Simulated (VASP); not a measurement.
All values below come from LDA (Ceperley-Alder, Perdew-Zunger), VASP's LDA PAW potentials (set 64) (plane waves; VASP).

A VASP calculation is set up with these files.

KPOINTS:
```
Automatic mesh
0
Gamma
16 16 16
0 0 0
```

### POSCAR
```
TaC
1
    0.0000000000     2.2106966689     2.2106966689
    2.2106966689     0.0000000000     2.2106966689
    2.2106966689     2.2106966689     0.0000000000
Ta C
1 1
Direct
  0.0000000000   0.0000000000   0.0000000000
  0.5000000000   0.5000000000   0.5000000000
```

INCAR:
```
SYSTEM = TaC
PREC = Accurate
ENCUT = 520
EDIFF = 1E-7
NELM = 100
ALGO = Normal
LREAL = .FALSE.
LASPH = .TRUE.
ISMEAR = -5
LMAXMIX = 6
LWAVE = .FALSE.
LCHARG = .TRUE.
LORBIT = 11
NEDOS = 601
ISIF = 2
```

POTCAR, in this order: Ta_pv C (LDA.64 set). Program: vasp_std.

The run wrote:

**OUTCAR**
```
 ion  position               nearest neighbor table
   1  0.000  0.000  0.000-   2 2.21   2 2.21   2 2.21   2 2.21   2 2.21   2 2.21
   2  0.500  0.500  0.500-   1 2.21   1 2.21   1 2.21   1 2.21   1 2.21   1 2.21
  LATTYP: Found a face centered cubic cell.
 ALAT       =     4.4213933378
 Subroutine PRICEL returns:
 Original cell was already a primitive cell.
 Subroutine GETGRP returns: Found 48 space group operations
The static configuration has the point symmetry O_h .
The dynamic configuration has the point symmetry O_h .
 Subroutine INISYM returns: Found 48 space group operations
 Subroutine IBZKPT returns following result:
 Found    145 irreducible k-points:

 Following reciprocal coordinates:
            Coordinates               Weight
  0.000000  0.000000  0.000000      1.000000
  0.062500  0.000000  0.000000      8.000000
  0.125000  0.000000  0.000000      8.000000
  0.187500  0.000000  0.000000      8.000000
  0.250000  0.000000  0.000000      8.000000
  0.312500  0.000000  0.000000      8.000000
  0.375000  0.000000  0.000000      8.000000
  0.437500  0.000000  0.000000      8.000000
  0.500000  0.000000  0.000000      4.000000
  0.062500  0.062500  0.000000      6.000000
  0.125000  0.062500  0.000000     24.000000
  0.187500  0.062500  0.000000     24.000000
  0.250000  0.062500  0.000000     24.000000
  0.312500  0.062500  0.000000     24.000000
  0.375000  0.062500  0.000000     24.000000
  0.437500  0.062500  0.000000     24.000000
  0.500000  0.062500  0.000000     24.000000
 -0.437500  0.062500  0.000000     24.000000
 -0.375000  0.062500  0.000000     24.000000
 -0.312500  0.062500  0.000000     24.000000
 -0.250000  0.062500  0.000000     24.000000
 -0.187500  0.062500  0.000000     24.000000
 -0.125000  0.062500  0.000000     24.000000
 -0.062500  0.062500  0.000000     12.000000
...
```

### OSZICAR
```
       N       E                     dE             d eps       ncg     rms          rms(c)
DAV:   1     0.742676211709E+02    0.74268E+02   -0.82531E+03  3190   0.134E+03
DAV:   2    -0.245908341835E+02   -0.98858E+02   -0.95398E+02  3589   0.317E+02
DAV:   3    -0.277373724087E+02   -0.31465E+01   -0.30748E+01  4088   0.501E+01
DAV:   4    -0.277838166922E+02   -0.46444E-01   -0.45944E-01  3730   0.552E+00
DAV:   5    -0.277855601582E+02   -0.17435E-02   -0.16388E-02  4057   0.591E-01    0.261E+01
DAV:   6    -0.243990506634E+02    0.33865E+01   -0.16246E+01  3484   0.320E+01    0.101E+01
DAV:   7    -0.243221317182E+02    0.76919E-01   -0.34522E-01  3486   0.528E+00    0.601E+00
DAV:   8    -0.242893159071E+02    0.32816E-01   -0.68243E-02  3439   0.230E+00    0.337E-01
DAV:   9    -0.242880185159E+02    0.12974E-02   -0.82321E-03  3677   0.582E-01    0.147E-01
DAV:  10    -0.242878585649E+02    0.15995E-03   -0.11246E-03  3626   0.341E-01    0.292E-02
DAV:  11    -0.242878371598E+02    0.21405E-04   -0.73989E-05  3663   0.829E-02    0.136E-02
DAV:  12    -0.242878370250E+02    0.13483E-06   -0.23298E-06  3737   0.176E-02    0.163E-03
DAV:  13    -0.242878371190E+02   -0.93988E-07   -0.33454E-08  1952   0.236E-03
   1 F= -.24287837E+02 E0= -.24287837E+02  d E =0.000000E+00
```

OUTCAR:
```
------------------------ aborting loop because EDIFF is reached ----------------------------------------
  FORCE on cell =-STRESS in cart. coord.  units (eV):
  Direction    XX          YY          ZZ          XY          YZ          ZX
  --------------------------------------------------------------------------------------
  Total        0.0001729      0.0001729      0.0001729      0.0000000     -0.0000000      0.0000000
  in kB        0.0128194      0.0128194      0.0128194      0.0000000     -0.0000000      0.0000000
  external PRESSURE =       0.0128194 kB  Pullay stress =       0.0000000 kB
  volume of cell :       21.61
      direct lattice vectors                 reciprocal lattice vectors
     0.000000000  2.210696669  2.210696669    -0.226173046  0.226173046  0.226173046
     2.210696669  0.000000000  2.210696669     0.226173046 -0.226173046  0.226173046
     2.210696669  2.210696669  0.000000000     0.226173046  0.226173046 -0.226173046
  FREE ENERGIE OF THE ION-ELECTRON SYSTEM (eV)
  ---------------------------------------------------
  free  energy   TOTEN  =       -24.2878371190 eV

  energy  without entropy=      -24.2878371190  energy(sigma->0) =      -24.28783712

 total charge

# of ion       s       p       d       tot
------------------------------------------
    1        0.307   6.286   2.453   9.047
    2        0.860   1.600   0.000   2.460
--------------------------------------------------
tot          1.167   7.887   2.453  11.507
```
(Selected blocks of OUTCAR.)

For a metal the tetrahedron method with Blöchl corrections gives inexact stress and forces.

The compound is TaC in the rock salt structure. It was relaxed first. The electron count is odd and the run is not spin-polarised, which forces a metal.
